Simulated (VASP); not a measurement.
All values below come from HSE06 screened hybrid, VASP's PBE PAW potentials (set 64) (plane waves; VASP).

VASP input:

### POSCAR
```
CuGe64
1
   11.5673955220     0.0000000000     0.0000000000
    0.0000000000    11.5673955220     0.0000000000
    0.0000000000     0.0000000000    11.5673955220
Ge Cu
64 1
Direct
  0.4972043936   0.9947317920   0.0006244848
  0.6300085385   0.1196480777   0.1204531842
  0.7509170374   0.2474603258   0.9988609742
  0.8730535807   0.3747563233   0.1246541238
  0.7495476643   0.9943786299   0.2534033756
  0.8747836493   0.1233841185   0.3747209376
  0.0000456484   0.9994783339   0.0011781490
  0.1254828838   0.1248204980   0.1255990398
  0.2471520080   0.2475315165   0.0007558737
  0.3747579367   0.3741079688   0.1226549682
  0.4998358229   0.4999759363   0.0029016824
  0.6268208932   0.6269580180   0.1235693555
  0.7504836432   0.7509150756   0.0006447689
  0.8763060923   0.8763810755   0.1243921673
  0.2481151464   0.9975624158   0.2515213981
  0.3758358450   0.1233601539   0.3748298425
  0.5015451267   0.2394890903   0.2484729402
  0.6272053212   0.3736705152   0.3754446989
  0.7467389207   0.4995189765   0.2507912864
  0.8728723881   0.6259005827   0.3755488212
  0.4993568891   0.9980047577   0.5027700842
  0.6262316940   0.1243799185   0.6259385023
  0.7492274797   0.2475175404   0.5031520402
  0.8748108967   0.3761729634   0.6268448560
  0.7506536921   0.9989067464   0.7519353494
  0.8781897458   0.1252296173   0.8731984757
  0.9948271763   0.4976349652   0.0003421714
  0.1204934473   0.6297498672   0.1203040356
  0.2478872022   0.7515503450   0.9990616780
  0.3745027994   0.8731582804   0.1258814885
  0.9968100288   0.2474039676   0.2501701728
  0.1215429531   0.3758349761   0.3738885768
  0.2395181091   0.5008367724   0.2482551759
  0.3741415075   0.6259182324   0.3757997685
  0.4991750894   0.7461131064   0.2510278556
  0.6244178101   0.8731330968   0.3761086591
  0.0000758088   0.0002657967   0.5022949682
  0.1277528786   0.1290544948   0.6213949059
  0.2519019786   0.2533768021   0.4967638578
  0.3752692573   0.3748533771   0.6273286030
  0.5009613003   0.4998744171   0.5102351020
  0.6286244952   0.6283780777   0.6292904820
  0.7503016916   0.7507824767   0.5034023070
  0.8774980845   0.8769417470   0.6252683313
  0.2475693475   0.0008490910   0.7493878949
  0.3754849913   0.1233601876   0.8751299193
  0.4992848137   0.2472477849   0.7526732016
  0.6250164253   0.3745447204   0.8763655738
  0.7494081870   0.4977763037   0.7553972740
  0.8754303039   0.6265402774   0.8746604770
  0.9953407880   0.7499433712   0.2527641949
  0.1236297686   0.8751348837   0.3749623170
  0.9967631742   0.4998702281   0.5024177222
  0.1248853102   0.6249562770   0.6255988020
  0.2478867892   0.7486738729   0.5025527412
  0.3756344844   0.8752772433   0.6266480128
  0.9999211078   0.2482103798   0.7500510044
  0.1230912093   0.3758844286   0.8750968337
  0.2478682557   0.4989735422   0.7529653604
  0.3745746556   0.6254722301   0.8764520633
  0.4976282764   0.7496643072   0.7547675080
  0.6260823544   0.8757383301   0.8745275370
  0.9996065813   0.7497430544   0.7515911164
  0.1254201133   0.8781683606   0.8726102312
  0.4095355067   0.4096483594   0.3396896956
```

KPOINTS:
```
Automatic mesh
0
gamma
1 1 1
```

INCAR:
```
NELM = 50
LHFCALC = T
HFSCREEN = 0.2
AEXX = 0.25
ISMEAR = 0
PREC = Normal
ENCUT = 400   # plane-wave cut-off (eV)
ISYM = 0
MAGMOM = 65*0.0154
PRECFOCK = Fast
LMAXMIX = 4   # l cut-off of mixed one-centre charges
NUPDOWN = 1
ISPIN = 2
GGA = PE
LASPH = T   # aspherical one-centre terms
NELMIN = 4
LORBIT = 10
SYSTEM = CuGe64
LREAL = Auto   # projection in real space or not
LCHARG = F
LWAVE = F
ALGO = Normal   # blocked Davidson
ISIF = 0
EDIFF = 1E-5   # SCF stop (eV)
SIGMA = 0.05   # width (eV)
```

POTCAR, in this order: Ge Cu (PBE.64 set). Program: vasp_gam. Read from the step before: WAVECAR.

Output

**OUTCAR**
```
 ion  position               nearest neighbor table
   1  0.497  0.995  0.001-  30 2.47  62 2.50  46 2.51   2 2.52
   2  0.630  0.120  0.120-   3 2.47  17 2.51   1 2.52   5 2.53
   3  0.751  0.247  0.999-   2 2.47  26 2.51   4 2.51  48 2.51
   4  0.873  0.375  0.125-  27 2.46   3 2.51  31 2.52  19 2.52
   5  0.750  0.994  0.253-  36 2.47  14 2.50   6 2.51   2 2.53
   6  0.875  0.123  0.375-  31 2.48   5 2.51  37 2.51  23 2.53
   7  0.000  0.999  0.001-  14 2.47   8 2.51  64 2.51  26 2.51
   8  0.125  0.125  0.126-   9 2.47   7 2.51  15 2.51  31 2.51
   9  0.247  0.248  0.001-   8 2.47  10 2.51  58 2.53  46 2.53
  10  0.375  0.374  0.123-  11 2.48   9 2.51  65 2.58  17 2.59  33 2.59
  11  0.500  0.500  0.003-  10 2.48  12 2.50  48 2.52  60 2.52
  12  0.627  0.627  0.124-  13 2.47  35 2.50  19 2.50  11 2.50
  13  0.750  0.751  0.001-  12 2.47  14 2.50  50 2.51  62 2.51
  14  0.876  0.876  0.124-   7 2.47   5 2.50  51 2.50  13 2.50
  15  0.248  0.998  0.252-  52 2.47   8 2.51  30 2.51  16 2.52
  16  0.376  0.123  0.375-  17 2.46  39 2.51  21 2.52  15 2.52
  17  0.502  0.239  0.248-  16 2.46  65 2.47   2 2.51  18 2.58  10 2.59
  18  0.627  0.374  0.375-  19 2.47  23 2.51  17 2.58  65 2.59  41 2.59
  19  0.747  0.500  0.251-  18 2.47  12 2.50   4 2.52  20 2.52
  20  0.873  0.626  0.376-  51 2.47  43 2.51  53 2.52  19 2.52
  21  0.499  0.998  0.503-  56 2.47  22 2.51  36 2.52  16 2.52
  22  0.626  0.124  0.626-  23 2.46  25 2.51  21 2.51  47 2.52
  23  0.749  0.248  0.503-  22 2.46  18 2.51  24 2.52   6 2.53
  24  0.875  0.376  0.627-  53 2.47  49 2.51  57 2.51  23 2.52
...
```

OSZICAR:
```
       N       E                     dE             d eps       ncg     rms          rms(c)
DAV:   1    -0.335361627615E+03   -0.33536E+03   -0.20253E+01   970   0.234E+01    0.701E+00
DAV:   2    -0.335671730321E+03   -0.31010E+00   -0.25978E+00  1009   0.118E+01    0.472E+00
DAV:   3    -0.335824235524E+03   -0.15251E+00   -0.28963E-01   992   0.225E+00    0.289E+00
DAV:   4    -0.335792623302E+03    0.31612E-01   -0.10176E-01  1000   0.228E+00    0.172E+00
DAV:   5    -0.335791547689E+03    0.10756E-02   -0.59421E-02   984   0.780E-01    0.994E-01
DAV:   6    -0.335797980300E+03   -0.64326E-02   -0.11824E-02  1000   0.371E-01    0.593E-01
DAV:   7    -0.335797820593E+03    0.15971E-03   -0.41258E-03  1000   0.267E-01    0.343E-01
DAV:   8    -0.335797143410E+03    0.67718E-03   -0.18603E-03   912   0.979E-02    0.192E-01
DAV:   9    -0.335797006003E+03    0.13741E-03   -0.47221E-04   944   0.704E-02    0.109E-01
DAV:  10    -0.335796980211E+03    0.25792E-04   -0.11981E-04   808   0.225E-02    0.632E-02
DAV:  11    -0.335796984479E+03   -0.42685E-05   -0.58264E-05   688   0.224E-02
   1 F= -.33579698E+03 E0= -.33579663E+03  d E =-.713400E-03  mag=     1.0000
```

File OUTCAR:
```
------------------------ aborting loop because EDIFF is reached ----------------------------------------
  volume of cell :     1547.77
      direct lattice vectors                 reciprocal lattice vectors
    11.567395522  0.000000000  0.000000000     0.086449884  0.000000000  0.000000000
     0.000000000 11.567395522  0.000000000     0.000000000  0.086449884  0.000000000
     0.000000000  0.000000000 11.567395522     0.000000000  0.000000000  0.086449884
 POSITION                                       TOTAL-FORCE (eV/Angst)
 -----------------------------------------------------------------------------------
      5.75136     11.50646      0.00722         0.274601      0.368481      0.003743
      7.28756      1.38402      1.39333        -0.258145     -0.248225      0.071272
      8.68615      2.86247     11.55422         0.159533      0.284108     -0.014557
     10.09896      4.33495      1.44192        -0.189580     -0.248123      0.183536
      8.67031     11.50237      2.93122         0.140676      0.413858     -0.131106
     10.11897      1.42723      4.33455        -0.227346     -0.099807      0.104545
      0.00053     11.56136      0.01363         0.206206      0.240401     -0.065063
      1.45151      1.44385      1.45285        -0.220329     -0.215680      0.060853
      2.85891      2.86329      0.00874         0.227720      0.219858     -0.058880
      4.33497      4.32745      1.41880        -0.273801     -0.257503     -0.173074
      5.78180      5.78342      0.03356         0.170988      0.179801     -0.130702
      7.25069      7.25227      1.42938        -0.228523     -0.258588      0.100987
      8.68114      8.68613      0.00746         0.155018      0.170742     -0.040219
     10.13658     10.13745      1.43889        -0.245275     -0.270693     -0.007011
      2.87005     11.53920      2.90945         0.216391      0.213810     -0.034701
      4.34744      1.42696      4.33581        -0.198237     -0.433519      0.054108
      5.80157      2.77027      2.87418         0.288333      0.153397     -0.108814
      7.25513      4.32239      4.34292        -0.014274     -0.294230      0.124987
      8.63782      5.77813      2.90100         0.293299      0.217355     -0.060142
     10.09686      7.24004      4.34412        -0.189184     -0.347433      0.087005
      5.77626     11.54432      5.81574         0.195451      0.215918     -0.069529
      7.24387      1.43875      7.24048        -0.262142     -0.226391      0.082321
      8.66661      2.86313      5.82016         0.242500      0.220457     -0.052809
     10.11928      4.35134      7.25096        -0.239969     -0.283344     -0.040862
      8.68311     11.55475      8.69793         0.172743      0.220224     -0.101431
     10.15837      1.44858     10.10063        -0.265269     -0.343502      0.120103
     11.50756      5.75634      0.00396         0.358783      0.303497      0.001365
      1.39380      7.28457      1.39160        -0.255520     -0.244520      0.060300
      2.86741      8.69348     11.55654         0.243846      0.163102     -0.024690
      4.33202     10.10017      1.45612        -0.207475     -0.185402      0.133595
     11.53050      2.86182      2.89382         0.206770      0.247311     -0.013661
      1.40594      4.34743      4.32492        -0.396594     -0.180260      0.061697
      2.77060      5.79338      2.87167         0.128056      0.291913     -0.097248
      4.32784      7.24024      4.34702        -0.296164      0.012763      0.111786
      5.77416      8.63059      2.90374         0.211037      0.316544     -0.043613
      7.22289     10.09988      4.35060        -0.302620     -0.226202      0.078391
      0.00088      0.00307      5.81024         0.214982      0.224538     -0.167724
      1.47777      1.49282      7.18792        -0.223800     -0.274255      0.108950
      2.91385      2.93091      5.74626         0.099132      0.081668      0.054268
      4.34089      4.33608      7.25656        -0.188852     -0.180329      0.282664
      5.79482      5.78225      5.90209         0.274961      0.290795     -0.004093
      7.27155      7.26870      7.27925        -0.200923     -0.200254      0.131138
      8.67904      8.68460      5.82305         0.170545      0.188617     -0.189482
     10.15037     10.14393      7.23273        -0.225713     -0.230940      0.196573
      2.86373      0.00982      8.66847         0.339243      0.246639     -0.089491
      4.34338      1.42696     10.12297        -0.270953     -0.101449      0.084824
      5.77542      2.86001      8.70647         0.207798      0.227629     -0.074076
      7.22981      4.33251     10.13727        -0.326130     -0.241650      0.079533
      8.66870      5.75798      8.73798         0.157479      0.267870     -0.250430
     10.12645      7.24744     10.11754        -0.225800     -0.149964      0.100602
     11.51350      8.67489      2.92382         0.367607      0.151228     -0.109920
      1.43007     10.12303      4.33734        -0.080110     -0.254010      0.102006
     11.52995      5.78220      5.81166         0.241559      0.197611     -0.099412
      1.44460      7.22912      7.23655        -0.206226     -0.214628      0.058751
      2.86740      8.66021      5.81323         0.175062      0.251794      0.000917
      4.34511     10.12468      7.24869        -0.266624     -0.256732     -0.063688
     11.56648      2.87115      8.67614         0.252227      0.345868     -0.115374
      1.42384      4.34800     10.12259        -0.073428     -0.289467      0.090373
      2.86719      5.77182      8.70985         0.216701      0.217341     -0.086789
      4.33285      7.23508     10.13827        -0.211829     -0.332077      0.071402
      5.75626      8.67166      8.73069         0.250092      0.164928     -0.226216
      7.24214     10.13001     10.11601        -0.130230     -0.260034      0.097897
     11.56284      8.67257      8.69395         0.199467      0.195556     -0.099848
      1.45078     10.15812     10.09383        -0.322906     -0.289905      0.126363
      4.73726      4.73856      3.92933         0.165162      0.133493     -0.182200
 -----------------------------------------------------------------------------------
    total drift:                               -0.026234     -0.032242      0.061972
  FREE ENERGIE OF THE ION-ELECTRON SYSTEM (eV)
  ---------------------------------------------------
  free  energy   TOTEN  =      -335.7969844792 eV

  energy  without entropy=     -335.7962710795  energy(sigma->0) =     -335.79662778

  exchange ACFDT corr.  =         0.00000000  see jH, gK, PRB 81, 115126

 total charge

# of ion       s       p       d       tot
------------------------------------------
    1        1.137   1.252   0.058   2.447
    2        1.134   1.232   0.058   2.424
    3        1.133   1.258   0.058   2.450
    4        1.138   1.250   0.058   2.447
    5        1.136   1.254   0.058   2.448
    6        1.140   1.247   0.057   2.444
    7        1.139   1.255   0.058   2.452
    8        1.138   1.256   0.058   2.453
    9        1.142   1.236   0.058   2.436
   10        1.139   1.243   0.059   2.441
   11        1.140   1.244   0.058   2.442
   12        1.138   1.259   0.058   2.456
   13        1.140   1.253   0.059   2.451
   14        1.136   1.262   0.059   2.457
   15        1.140   1.248   0.058   2.445
   16        1.142   1.247   0.060   2.449
   17        1.130   1.265   0.063   2.457
   18        1.138   1.245   0.059   2.443
   19        1.140   1.245   0.058   2.443
   20        1.138   1.250   0.058   2.445
   21        1.140   1.247   0.057   2.444
   22        1.139   1.254   0.058   2.450
   23        1.142   1.237   0.058   2.437
...
```
(Selected blocks of OUTCAR.)

This is a single-point run with the ions held fixed: the SCF cycle converged, but the structure is not relaxed at this level, and forces of up to 0.48 eV/Å remain. The supercell is sampled at Γ alone, which is coarse: total energies, pressure and levels can be off, energies of defects by several tenths of an eV.

The cell is a supercell with a defect, built from Ge (diamond): Cu_i. The cell's shape comes from a PBE relaxation. The Ge host is distorted throughout: even far from Cu, atoms have one bond of about 2.47 Å and three of about 2.51 Å, where ideal diamond has four equal ones. The two sublattices are shifted against each other, and the alternating forces on them largely act to undo this. It is not the local relaxation around an isolated Cu interstitial. Cu itself sits off the centre of the tetrahedral site.
